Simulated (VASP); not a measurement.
All values below come from r2SCAN meta-GGA, VASP's PBE PAW potentials (set 64) (plane waves; VASP 6.6.1).

A VASP calculation is set up with these files.

### KPOINTS
```
Automatic mesh
0
Gamma
7 5 1
0 0 0
```

**INCAR**
```
LVHAR=.TRUE.
NELM=100
LCHARG=.FALSE.
SYSTEM=NiSi2(110) slab
LDIPOL=.TRUE.
LMIXTAU=.TRUE.
LASPH=.TRUE.   ! aspherical one-centre terms
SIGMA=0.1   ! width (eV)
LREAL=Auto   ! projection in real space or not
ALGO=Normal
PREC=Normal
ENCUT=400
ISMEAR=1   ! Methfessel-Paxton
LORBIT=11   ! lm-projected
EDIFF=1E-6   ! SCF stop (eV)
METAGGA=R2SCAN
IDIPOL=3
NELMIN=4
DIPOL=0.5 0.5 0.5
LMAXMIX=4
LWAVE=.FALSE.
```

**POSCAR**
```
NiSi2(110) slab
52.7020770
  0.0722427568   0.0000000000   0.0000000000
  0.0000000000   0.1021666781   0.0000000000
  0.0000000000   0.0000000000   0.5000000022
Si Ni
12 6
Direct
  0.5000000000   0.2530627722   0.3190715936
  0.0000000000   0.2489384489   0.3902930623
  1.0000000000   0.7510615511   0.3902930623
  0.5000000000   0.7469372278   0.3190715936
  0.5000000000   0.2513996846   0.4639538873
  0.0000000000   0.2486003154   0.5360461127
  1.0000000000   0.7513996846   0.5360461127
  0.5000000000   0.7486003154   0.4639538873
  0.5000000000   0.2510615511   0.6097069377
  1.0000000000   0.2469372278   0.6809284064
  1.0000000000   0.7530627722   0.6809284064
  0.5000000000   0.7489384489   0.6097069377
  1.0000000000   0.0000000000   0.3206611704
  0.5000000000   0.5000000000   0.3938163623
  1.0000000000   0.0000000000   0.4634623790
  0.5000000000   0.5000000000   0.5365376210
  1.0000000000   0.0000000000   0.6061836377
  0.5000000000   0.5000000000   0.6793388296
```

POTCAR, in this order: Si Ni (PBE.64 set). Program: vasp_std. Read from the step before: WAVECAR.

The run wrote:

OUTCAR:
```
 ion  position               nearest neighbor table
   1  0.500  0.253  0.319-  13 2.34  13 2.34  14 2.38   4 2.66   2 2.67   2 2.67   4 2.73
   2  0.000  0.249  0.390-  13 2.27  14 2.34  14 2.34  15 2.35   1 2.67   1 2.67   3 2.68   3 2.70
                             5 2.72   5 2.72
   3  0.000  0.751  0.390-  13 2.27  14 2.34  14 2.34  15 2.35   4 2.67   4 2.67   2 2.68   2 2.70
                             8 2.72   8 2.72
   4  0.500  0.747  0.319-  13 2.34  13 2.34  14 2.38   1 2.66   3 2.67   3 2.67   1 2.73
   5  0.500  0.251  0.464-  14 2.28  16 2.33  15 2.34  15 2.34   8 2.68   6 2.69   6 2.69   8 2.71
                             2 2.72   2 2.72
   6  0.000  0.249  0.536-  17 2.28  15 2.33  16 2.34  16 2.34   7 2.68   5 2.69   5 2.69   7 2.71
                             9 2.72   9 2.72
   7  0.000  0.751  0.536-  17 2.28  15 2.33  16 2.34  16 2.34   6 2.68   8 2.69   8 2.69   6 2.71
                            12 2.72  12 2.72
   8  0.500  0.749  0.464-  14 2.28  16 2.33  15 2.34  15 2.34   5 2.68   7 2.69   7 2.69   5 2.71
                             3 2.72   3 2.72
   9  0.500  0.251  0.610-  18 2.27  17 2.34  17 2.34  16 2.35  10 2.67  10 2.67  12 2.68  12 2.70
                             6 2.72   6 2.72
  10  0.000  0.247  0.681-  18 2.34  18 2.34  17 2.38  11 2.66   9 2.67   9 2.67  11 2.73
  11  0.000  0.753  0.681-  18 2.34  18 2.34  17 2.38  10 2.66  12 2.67  12 2.67  10 2.73
  12  0.500  0.749  0.610-  18 2.27  17 2.34  17 2.34  16 2.35  11 2.67  11 2.67   9 2.68   9 2.70
                             7 2.72   7 2.72
  13  0.000  0.000  0.321-   2 2.27   3 2.27   1 2.34   4 2.34   1 2.34   4 2.34
  14  0.500  0.500  0.394-   5 2.28   8 2.28   2 2.34   3 2.34   2 2.34   3 2.34   1 2.38   4 2.38
  LATTYP: Found a simple orthorhombic cell.
 ALAT       =     3.8073433317
 B/A-ratio  =     1.4142134464
 C/A-ratio  =     6.9211091093
 Subroutine PRICEL returns:
 Original cell was already a primitive cell.
 Subroutine GETGRP returns: Found  8 space group operations
The static configuration has the point symmetry C_2v.
 The point group associated with its full space group is D_2h.
The dynamic configuration has the point symmetry C_2v.
 Subroutine INISYM returns: Found  8 space group operations
 Subroutine IBZKPT returns following result:
 Found     12 irreducible k-points:

 Following reciprocal coordinates:
            Coordinates               Weight
  0.000000  0.000000  0.000000      1.000000
...
```

OSZICAR:
```
       N       E                     dE             d eps       ncg     rms          rms(c)
DAV:   1    -0.179954085288E+03   -0.17995E+03   -0.10382E-05  1552   0.154E-02    0.699E-04
DAV:   2    -0.179954084618E+03    0.67029E-06   -0.95938E-07  1048   0.102E-02    0.153E-03
DAV:   3    -0.179954084995E+03   -0.37694E-06   -0.17561E-07   960   0.744E-03    0.274E-04
DAV:   4    -0.179954085484E+03   -0.48911E-06   -0.23638E-07   968   0.270E-03
   1 F= -.17995409E+03 E0= -.17995530E+03  d E =0.364806E-02
```

File OUTCAR:
```
------------------------ aborting loop because EDIFF is reached ----------------------------------------
  FORCE on cell =-STRESS in cart. coord.  units (eV):
  Direction    XX          YY          ZZ          XY          YZ          ZX
  --------------------------------------------------------------------------------------
  Total       -9.8825028    -10.8127870     -0.7751836      0.0000000      0.0000000      0.0000000
  in kB      -29.3103324    -32.0694453     -2.2991027      0.0000000      0.0000000      0.0000000
  external PRESSURE =     -21.2262935 kB  Pullay stress =       0.0000000 kB
  volume of cell :      540.20
      direct lattice vectors                 reciprocal lattice vectors
     3.807343332  0.000000000  0.000000000     0.262650335  0.000000000  0.000000000
     0.000000000  5.384396135  0.000000000     0.000000000  0.185721848  0.000000000
     0.000000000  0.000000000 26.351038615     0.000000000  0.000000000  0.037949168
 POSITION                                       TOTAL-FORCE (eV/Angst)
 -----------------------------------------------------------------------------------
      1.90367      1.36259      8.40787        -0.000000      0.386868     -0.035794
      0.00000      1.34038     10.28463         0.000000      0.051425     -0.208839
      0.00000      4.04401     10.28463         0.000000     -0.051425     -0.208839
      1.90367      4.02181      8.40787         0.000000     -0.386868     -0.035794
      1.90367      1.35364     12.22567         0.000000     -0.052288      0.205144
      0.00000      1.33856     14.12537        -0.000000      0.052288     -0.205144
      0.00000      4.04583     14.12537         0.000000     -0.052288     -0.205144
      1.90367      4.03076     12.22567        -0.000000      0.052288      0.205144
      1.90367      1.35181     16.06641         0.000000     -0.051425      0.208839
      0.00000      1.32961     17.94317         0.000000     -0.386868      0.035794
      0.00000      4.05479     17.94317         0.000000      0.386868      0.035794
      1.90367      4.03258     16.06641         0.000000      0.051425      0.208839
      0.00000      0.00000      8.44975         0.000000      0.000000      0.118907
      1.90367      2.69220     10.37747         0.000000      0.000000      0.368071
      0.00000      0.00000     12.21272         0.000000      0.000000     -0.282214
      1.90367      2.69220     14.13832         0.000000      0.000000      0.282214
      0.00000      0.00000     15.97357         0.000000      0.000000     -0.368071
      1.90367      2.69220     17.90128         0.000000      0.000000     -0.118907
 -----------------------------------------------------------------------------------
    total drift:                               -0.000000      0.000000      0.000000
  FREE ENERGIE OF THE ION-ELECTRON SYSTEM (eV)
  ---------------------------------------------------
  free  energy   TOTEN  =      -179.9540854839 eV

  energy  without entropy=     -179.9577335463  energy(sigma->0) =     -179.95530150

 total charge

# of ion       s       p       d       tot
------------------------------------------
    1        0.779   0.808   0.000   1.587
    2        0.720   0.859   0.000   1.579
    3        0.720   0.859   0.000   1.579
    4        0.779   0.808   0.000   1.587
    5        0.713   0.875   0.000   1.589
    6        0.713   0.875   0.000   1.589
    7        0.713   0.875   0.000   1.589
    8        0.713   0.875   0.000   1.589
    9        0.720   0.859   0.000   1.579
   10        0.779   0.808   0.000   1.587
   11        0.779   0.808   0.000   1.587
   12        0.720   0.859   0.000   1.579
   13        0.545   0.643   8.451   9.640
   14        0.588   0.851   8.461   9.901
   15        0.582   0.861   8.438   9.881
   16        0.582   0.861   8.438   9.881
   17        0.588   0.851   8.461   9.901
   18        0.545   0.643   8.451   9.640
--------------------------------------------------
tot         12.278  14.881  50.701  77.860
```
(Selected blocks of OUTCAR.)

This is a single-point run, and its SCF cycle converged. The slab's geometry is not fully relaxed: forces of up to 0.39 eV/Å remain on the atoms.

The cell is a thin slab with vacuum, built from NiSi2 (fluorite): (110) face. The run is not spin-polarised, so no magnetic state was tried.
